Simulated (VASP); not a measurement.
Computed with LDA (Ceperley-Alder, Perdew-Zunger), VASP's LDA PAW potentials (set 64) (plane waves; VASP).

Input for VASP

File KPOINTS:
```
k-points along high-symmetry lines
15
Line-mode
Reciprocal
  0.000000   0.000000   0.000000 ! GAMMA
  0.500000  -0.500000   0.500000 ! H

  0.500000  -0.500000   0.500000 ! H
  0.000000   0.000000   0.500000 ! N

  0.000000   0.000000   0.500000 ! N
  0.000000   0.000000   0.000000 ! GAMMA

  0.000000   0.000000   0.000000 ! GAMMA
  0.250000   0.250000   0.250000 ! P

  0.250000   0.250000   0.250000 ! P
  0.500000  -0.500000   0.500000 ! H

  0.250000   0.250000   0.250000 ! P
  0.000000   0.000000   0.500000 ! N
```

File POSCAR:
```
Ta
1
   -1.6299778253     1.6299778253     1.6299778253
    1.6299778253    -1.6299778253     1.6299778253
    1.6299778253     1.6299778253    -1.6299778253
Ta
1
Direct
  0.0000000000   0.0000000000   0.0000000000
```

**INCAR**
```
ALGO=Normal
EDIFF=1E-7
ENCUT=400
ICHARG=11
ISMEAR=0
LASPH=.TRUE.
LCHARG=.FALSE.
LMAXMIX=6
LORBIT=11
LREAL=.FALSE.
LWAVE=.FALSE.
NELM=100
PREC=Accurate
SIGMA=0.05
SYSTEM=Ta
```

POTCAR, in this order: Ta_pv (LDA.64 set). Program: vasp_std. Read from the step before: CHGCAR.

Output of the run:

**OUTCAR**
```
 ion  position               nearest neighbor table
   1  0.000  0.000  0.000-
  LATTYP: Found a body centered cubic cell.
 ALAT       =     3.2599556506
 Subroutine PRICEL returns:
 Original cell was already a primitive cell.
 Subroutine GETGRP returns: Found 48 space group operations
The static configuration has the point symmetry O_h .
The dynamic configuration has the point symmetry O_h .
 Subroutine INISYM returns: Found 48 space group operations
   k-points           NKPTS =     90   k-points in BZ     NKDIM =     90   number of bands    NBANDS=      9
   number of dos      NEDOS =    301   number of ions     NIONS =      1
   total plane-waves  NPLWV =   5832
   dimension x,y,z NGX =    18 NGY =   18 NGZ =   18
   dimension x,y,z NGXF=    36 NGYF=   36 NGZF=   36
   ions per type =               1
   PREC   = accura    normal or accurate (medium, high low for compatibility)
   ISTART =      0    job   : 0-new  1-cont  2-samecut
   ICHARG =     11    charge: 1-file 2-atom 10-const
   ISPIN  =      1    spin polarized calculation?
   LNONCOLLINEAR =      F non collinear calculations
   LSORBIT =      F    spin-orbit coupling
   INIWAV =      1    electr: 0-lowe 1-rand  2-diag
   ENCUT  =  400.0 eV  29.40 Ry    5.42 a.u.   4.60  4.60  4.60*2*pi/ulx,y,z
   NELM   =    100;   NELMIN=  2; NELMDL= -5     # of ELM steps
   EDIFF  = 0.1E-06   stopping-criterion for ELM
   LREAL  =      F    real-space projection
   NLSPLINE    = F    spline interpolate recip. space projectors
   LMAXMIX     =    6 max onsite mixed and CHGCAR
   VOSKOWN=      0    Vosko Wilk Nusair interpolation
   EDIFFG = 0.1E-05   stopping-criterion for IOM
   NSW    =      0    number of steps for IOM
   NBLOCK =      1;   KBLOCK =      1    inner block; outer block
   IBRION =     -1    ionic relax: 0-MD 1-quasi-New 2-CG
   NFREE  =      0    steps in history (QN), initial steepest desc. (CG)
   ISIF   =      2    stress and relaxation
   ISYM   =      2    0-nonsym 1-usesym 2-fastsym
   TEIN   =    0.0    initial temperature
   TEBEG  =    0.0;   TEEND  =   0.0 temperature during run
   SMASS  =  -3.00    Nose mass-parameter (am)
   PSTRESS=    0.0 pullay stress
   NELECT =      11.0000    total number of electrons
   EFERMI =   0.00;   METHOD = LEGACY
   ISMEAR =     0;   SIGMA  =   0.05  broadening in eV -4-tet -1-fermi 0-gaus
   IALGO  =     38    algorithm
   LDIAG  =      T    sub-space diagonalisation (order eigenvalues)
   IMIX   =      4    mixing-type and parameters
     AMIX     =   0.40;   BMIX     =  1.00
     AMIX_MAG =   1.60;   BMIX_MAG =  1.00
     AMIN     =   0.10
   GGA     = CA    functional components
   VOSKOWN =     0    Vosko Wilk Nusair interpolation
   LHFCALC =     F    Hartree Fock is set to
   LHFONE  =     F    Hartree Fock one center treatment
   AEXX    =    0.0000 exact exchange contribution
   IVDW    =     0    specifies the selected vdW correction
   LEPSILON=     F    determine dielectric tensor
   LRPA    =     F    only Hartree local field effects (RPA)
  energy-cutoff  :      400.00
  volume of cell :       17.32
      direct lattice vectors                 reciprocal lattice vectors
    -1.629977825  1.629977825  1.629977825     0.000000000  0.306752639  0.306752639
     1.629977825 -1.629977825  1.629977825     0.306752639  0.000000000  0.306752639
     1.629977825  1.629977825 -1.629977825     0.306752639  0.306752639  0.000000000
 k-point     1 :   0.0000 0.0000 0.0000  plane waves:     321
 k-point     2 :   0.0357-0.0357 0.0357  plane waves:     321
 k-point     3 :   0.0714-0.0714 0.0714  plane waves:     321
 k-point     4 :   0.1071-0.1071 0.1071  plane waves:     329
 k-point     5 :   0.1429-0.1429 0.1429  plane waves:     317
 k-point     6 :   0.1786-0.1786 0.1786  plane waves:     309
 k-point     7 :   0.2143-0.2143 0.2143  plane waves:     309
 k-point     8 :   0.2500-0.2500 0.2500  plane waves:     321
 k-point     9 :   0.2857-0.2857 0.2857  plane waves:     317
 k-point    10 :   0.3214-0.3214 0.3214  plane waves:     321
 k-point    11 :   0.3571-0.3571 0.3571  plane waves:     322
...
```

OSZICAR:
```
       N       E                     dE             d eps       ncg     rms          rms(c)
DAV:   1     0.384368737522E+02    0.38437E+02   -0.58757E+03  1620   0.967E+02
DAV:   2    -0.130038208022E+02   -0.51441E+02   -0.50474E+02  2090   0.225E+02
DAV:   3    -0.135415106865E+02   -0.53769E+00   -0.51308E+00  2014   0.233E+01
DAV:   4    -0.135463306858E+02   -0.48200E-02   -0.46827E-02  2007   0.144E+00
DAV:   5    -0.135464064529E+02   -0.75767E-04   -0.75655E-04  1884   0.103E-01
DAV:   6    -0.135464088894E+02   -0.24365E-05   -0.24360E-05  2141   0.959E-03
DAV:   7    -0.135464089473E+02   -0.57924E-07   -0.58225E-07  1655   0.805E-04
   1 F= -.13546409E+02 E0= -.13543615E+02  d E =-.558763E-02
```

### OUTCAR
```
 val. band max:        6.3552162768   @ k =   0.0000   0.0000   0.0357

 cond. band min:       6.3777717799   @ k =   0.0357  -0.0357   0.0357



 k-point     1 :       0.0000    0.0000    0.0000
  band No.  band energies     occupation
      1     -27.0194      2.00000
      2     -27.0194      2.00000
      3     -27.0194      2.00000
      4      -2.2601      2.00000
      5       6.3949      0.48879
      6       6.3949      0.48879
      7       6.3949      0.48879
      8       9.7946      0.00000
      9       9.7946      0.00000

 k-point     2 :       0.0357   -0.0357    0.0357
  band No.  band energies     occupation
      1     -27.0456      2.00000
      2     -27.0308      2.00000
      3     -27.0308      2.00000
      4      -2.1387      2.00000
      5       6.3778      0.83571
      6       6.3778      0.83570
      7       6.4514      0.02208
      8       9.5868      0.00000
      9       9.8641      0.00000

 k-point     3 :       0.0714   -0.0714    0.0714
  band No.  band energies     occupation
      1     -27.1205      2.00000
      2     -27.0644      2.00000
      3     -27.0644      2.00000
      4      -1.7828      2.00000
      5       6.3384      1.63468
      6       6.3384      1.63468
      7       6.6199      0.00000
      8       9.0218      0.00000
      9      10.0642      0.00000

 k-point     4 :       0.1071   -0.1071    0.1071
  band No.  band energies     occupation
      1     -27.2333      2.00000
      2     -27.1190      2.00000
      3     -27.1190      2.00000
      4      -1.2168      2.00000
      5       6.3080      1.92250
      6       6.3080      1.92250
      7       6.8980      0.00000
      8       8.2260      0.00000
      9      10.3656      0.00000

 k-point     5 :       0.1429   -0.1429    0.1429
  band No.  band energies     occupation
      1     -27.3687      2.00000
      2     -27.1918      2.00000
      3     -27.1918      2.00000
      4      -0.4800      2.00000
...
```

The density is held fixed in this step, so its total energy and stress have no physical meaning. The Fermi level and occupations come from the k-points on the path alone, not from a mesh over the whole zone. Ta is a metal: the printed band edges are only the levels nearest that Fermi level, not the edges of a gap. Unless said otherwise, spin-orbit coupling is left out, though it shifts the bands of the heavy elements here.

The structure comes from a computed database's Ta entry (Im-3m); how it stands against other phases isn't given here. It was relaxed first.
